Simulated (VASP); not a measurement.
Calculation: modified Becke-Johnson potential (mBJ) with spin-orbit coupling, VASP's PBE PAW potentials (set 64) (plane waves; VASP 6.6.1).

Input for VASP

### INCAR
```
! general
SYSTEM      =  TlBr
PREC        =  Accurate
ENCUT       =  400
LREAL       =  .FALSE.
LASPH       =  .TRUE.

! electronic loop
EDIFF       =  1E-6
NELM        =  200
ALGO        =  Normal
LMAXMIX     =  4
LMIXTAU     =  .TRUE.

! smearing
ISMEAR      =  0
SIGMA       =  0.05

! functional
METAGGA     =  MBJ
GGA_COMPAT  =  .FALSE.

! spin
MAGMOM      =  0 0 0 0 0 0
LSORBIT     =  .TRUE.

! ions
ISIF        =  0

! output
LWAVE       =  .FALSE.
LCHARG      =  .FALSE.
```

### KPOINTS_OPT
```
k-points along high-symmetry lines
11
Line-mode
Reciprocal
  0.000000   0.000000   0.000000 ! GAMMA
  0.000000   0.500000   0.000000 ! X

  0.000000   0.500000   0.000000 ! X
  0.500000   0.500000   0.000000 ! M

  0.500000   0.500000   0.000000 ! M
  0.000000   0.000000   0.000000 ! GAMMA

  0.000000   0.000000   0.000000 ! GAMMA
  0.500000   0.500000   0.500000 ! R

  0.500000   0.500000   0.500000 ! R
  0.000000   0.500000   0.000000 ! X

  0.500000   0.500000   0.500000 ! R
  0.500000   0.500000   0.000000 ! M
```

### KPOINTS
```
Regular mesh
0
G
6 6 6
0 0 0
```

File POSCAR:
```
TlBr
1
    4.0458801400     0.0000000000     0.0000000000
    0.0000000000     4.0458801400     0.0000000000
    0.0000000000     0.0000000000     4.0458801400
Tl Br
1 1
Direct
  0.0000000000   0.0000000000   0.0000000000
  0.5000000000   0.5000000000   0.5000000000
```

POTCAR, in this order: Tl_d Br (PBE.64 set). Program: vasp_ncl. Read from the step before: WAVECAR.

The run wrote:

**OUTCAR**
```
 ion  position               nearest neighbor table
   1  0.000  0.000  0.000-
   2  0.500  0.500  0.500-
  LATTYP: Found a simple cubic cell.
 ALAT       =     4.0458801400
 Subroutine PRICEL returns:
 Original cell was already a primitive cell.
 Subroutine GETGRP returns: Found 48 space group operations
The static configuration has the point symmetry O_h .
The dynamic configuration has the point symmetry O_h .
The overall configuration has the point symmetry O_h .
 Subroutine INISYM returns: Found 48 space group operations
 Subroutine IBZKPT returns following result:
 Found     20 irreducible k-points:

 Following reciprocal coordinates:
            Coordinates               Weight
  0.000000  0.000000  0.000000      1.000000
  0.166667  0.000000  0.000000      6.000000
  0.333333  0.000000  0.000000      6.000000
  0.500000  0.000000  0.000000      3.000000
  0.166667  0.166667  0.000000     12.000000
  0.333333  0.166667  0.000000     24.000000
  0.500000  0.166667  0.000000     12.000000
  0.333333  0.333333  0.000000     12.000000
...
```

OSZICAR:
```
       N       E                     dE             d eps       ncg     rms          rms(c)
DAV:   1     0.123771704536E+04    0.12377E+04   -0.32868E+00  1248   0.187E+01    0.315E+00
DAV:   2     0.123751992087E+04   -0.19712E+00   -0.18302E+00  1120   0.132E+01    0.112E+01
DAV:   3     0.123733710105E+04   -0.18282E+00   -0.47888E-02  1188   0.153E+00    0.118E+01
DAV:   4     0.123777129121E+04    0.43419E+00   -0.16448E-01  1136   0.333E+00    0.103E+01
DAV:   5     0.123813407849E+04    0.36279E+00   -0.13886E-01  1140   0.342E+00    0.947E+00
DAV:   6     0.123814123908E+04    0.71606E-02   -0.76398E-03  1128   0.842E-01    0.957E+00
DAV:   7     0.123839184694E+04    0.25061E+00   -0.93543E-02  1120   0.237E+00    0.885E+00
DAV:   8     0.123840135717E+04    0.95102E-02   -0.54531E-03  1120   0.665E-01    0.909E+00
DAV:   9     0.123818122536E+04   -0.22013E+00   -0.26537E-01  1120   0.421E+00    0.156E+01
DAV:  10     0.124032399578E+04    0.21428E+01   -0.81413E-01  1128   0.697E+00    0.400E+01
DAV:  11     0.123152591297E+04   -0.87981E+01   -0.99768E+01  1120   0.106E+02    0.132E+02
DAV:  12     0.123234178047E+04    0.81587E+00   -0.23353E+01  1120   0.379E+01    0.426E+01
DAV:  13     0.123963533289E+04    0.72936E+01   -0.13796E+01  1140   0.388E+01    0.296E+01
DAV:  14     0.124494680915E+04    0.53115E+01   -0.10864E+02  1120   0.124E+02    0.193E+02
DAV:  15     0.124268721200E+04   -0.22596E+01   -0.56123E+01  1124   0.648E+01    0.608E+01
DAV:  16     0.124436547809E+04    0.16783E+01   -0.13907E+01  1120   0.323E+01    0.604E+01
DAV:  17     0.124250105910E+04   -0.18644E+01   -0.43031E+01  1120   0.518E+01    0.995E+01
DAV:  18     0.124513317940E+04    0.26321E+01   -0.37089E+01  1120   0.468E+01    0.622E+01
DAV:  19     0.124251185003E+04   -0.26213E+01   -0.14002E+02  1144   0.129E+02    0.303E+02
DAV:  20     0.124390754832E+04    0.13957E+01   -0.36253E+01  1120   0.584E+01    0.132E+02
DAV:  21     0.124698624365E+04    0.30787E+01   -0.68378E+01  1488   0.765E+01    0.113E+02
DAV:  22     0.124903216441E+04    0.20459E+01   -0.74721E+00  1120   0.262E+01    0.171E+02
DAV:  23     0.124114130757E+04   -0.78909E+01   -0.10355E+01  1144   0.329E+01    0.149E+02
DAV:  24     0.119148783685E+04   -0.49653E+02   -0.98111E+02  1240   0.354E+02    0.124E+02
DAV:  25     0.124094932464E+04    0.49461E+02   -0.68777E+02  1120   0.213E+02    0.234E+02
DAV:  26     0.102526366438E+04   -0.21569E+03   -0.55363E+03  1548   0.119E+03    0.100E+03
DAV:  27     0.124414719447E+04    0.21888E+03   -0.20336E+03  1584   0.394E+02    0.133E+02
DAV:  28     0.124411442663E+04   -0.32768E-01   -0.26529E+02  1160   0.129E+02    0.204E+02
DAV:  29     0.118456158799E+04   -0.59553E+02   -0.27417E+02  1376   0.115E+02    0.139E+02
DAV:  30     0.121334089520E+04    0.28779E+02   -0.62544E+01  1196   0.432E+01    0.521E+02
DAV:  31     0.103762858376E+04   -0.17571E+03   -0.13971E+03  1584   0.492E+02    0.343E+03
DAV:  32     0.119743768462E+04    0.15981E+03   -0.10842E+03  1300   0.248E+02    0.109E+02
DAV:  33     0.132843345976E+04    0.13100E+03   -0.97497E+02  1228   0.253E+02    0.336E+02
```

**OUTCAR**
```


     CMBJ =    1.0000

     CMBJA=   -0.0120

     CMBJB=    1.0230

     CMBJE=    0.5000

    CMBJ =       NaN
```
(Selected blocks of OUTCAR.)

File stdout:
```
...
DAV:  10     0.124032399578E+04    0.21428E+01   -0.81413E-01  1128   0.697E+00    0.400E+01
DAV:  11     0.123152591297E+04   -0.87981E+01   -0.99768E+01  1120   0.106E+02    0.132E+02
DAV:  12     0.123234178047E+04    0.81587E+00   -0.23353E+01  1120   0.379E+01    0.426E+01
DAV:  13     0.123963533289E+04    0.72936E+01   -0.13796E+01  1140   0.388E+01    0.296E+01
DAV:  14     0.124494680915E+04    0.53115E+01   -0.10864E+02  1120   0.124E+02    0.193E+02
DAV:  15     0.124268721200E+04   -0.22596E+01   -0.56123E+01  1124   0.648E+01    0.608E+01
DAV:  16     0.124436547809E+04    0.16783E+01   -0.13907E+01  1120   0.323E+01    0.604E+01
DAV:  17     0.124250105910E+04   -0.18644E+01   -0.43031E+01  1120   0.518E+01    0.995E+01
DAV:  18     0.124513317940E+04    0.26321E+01   -0.37089E+01  1120   0.468E+01    0.622E+01
DAV:  19     0.124251185003E+04   -0.26213E+01   -0.14002E+02  1144   0.129E+02    0.303E+02
DAV:  20     0.124390754832E+04    0.13957E+01   -0.36253E+01  1120   0.584E+01    0.132E+02
DAV:  21     0.124698624365E+04    0.30787E+01   -0.68378E+01  1488   0.765E+01    0.113E+02
DAV:  22     0.124903216441E+04    0.20459E+01   -0.74721E+00  1120   0.262E+01    0.171E+02
DAV:  23     0.124114130757E+04   -0.78909E+01   -0.10355E+01  1144   0.329E+01    0.149E+02
DAV:  24     0.119148783685E+04   -0.49653E+02   -0.98111E+02  1240   0.354E+02    0.124E+02
DAV:  25     0.124094932464E+04    0.49461E+02   -0.68777E+02  1120   0.213E+02    0.234E+02
DAV:  26     0.102526366438E+04   -0.21569E+03   -0.55363E+03  1548   0.119E+03    0.100E+03
DAV:  27     0.124414719447E+04    0.21888E+03   -0.20336E+03  1584   0.394E+02    0.133E+02
DAV:  28     0.124411442663E+04   -0.32768E-01   -0.26529E+02  1160   0.129E+02    0.204E+02
DAV:  29     0.118456158799E+04   -0.59553E+02   -0.27417E+02  1376   0.115E+02    0.139E+02
DAV:  30     0.121334089520E+04    0.28779E+02   -0.62544E+01  1196   0.432E+01    0.521E+02
DAV:  31     0.103762858376E+04   -0.17571E+03   -0.13971E+03  1584   0.492E+02    0.343E+03
DAV:  32     0.119743768462E+04    0.15981E+03   -0.10842E+03  1300   0.248E+02    0.109E+02
DAV:  33     0.132843345976E+04    0.13100E+03   -0.97497E+02  1228   0.253E+02    0.336E+02

 -----------------------------------------------------------------------------
|                                                                             |
|     EEEEEEE  RRRRRR   RRRRRR   OOOOOOO  RRRRRR      ###     ###     ###     |
|     E        R     R  R     R  O     O  R     R     ###     ###     ###     |
|     E        R     R  R     R  O     O  R     R     ###     ###     ###     |
|     EEEEE    RRRRRR   RRRRRR   O     O  RRRRRR       #       #       #      |
|     E        R   R    R   R    O     O  R   R                               |
|     E        R    R   R    R   O     O  R    R      ###     ###     ###     |
|     EEEEEEE  R     R  R     R  OOOOOOO  R     R     ###     ###     ###     |
|                                                                             |
|     EDDAV: Call to ZHEGV failed. Returncode = 7 1 8                         |
|                                                                             |
|       ---->  I REFUSE TO CONTINUE WITH THIS SICK JOB ... BYE!!! <----       |
|                                                                             |
 -----------------------------------------------------------------------------
```

VASP stops with an error: EDDAV: Call to ZHEGV failed. Returncode = 7 1 8 ----> I REFUSE TO CONTINUE WITH THIS SICK JOB ... BYE!!! <----

mBJ is a potential without an energy functional, so only the levels count.

The structure comes from a computed database's TlBr entry (Pm-3m); how it stands against other phases isn't given here. It was relaxed first. The cell's shape comes from a PBE relaxation.
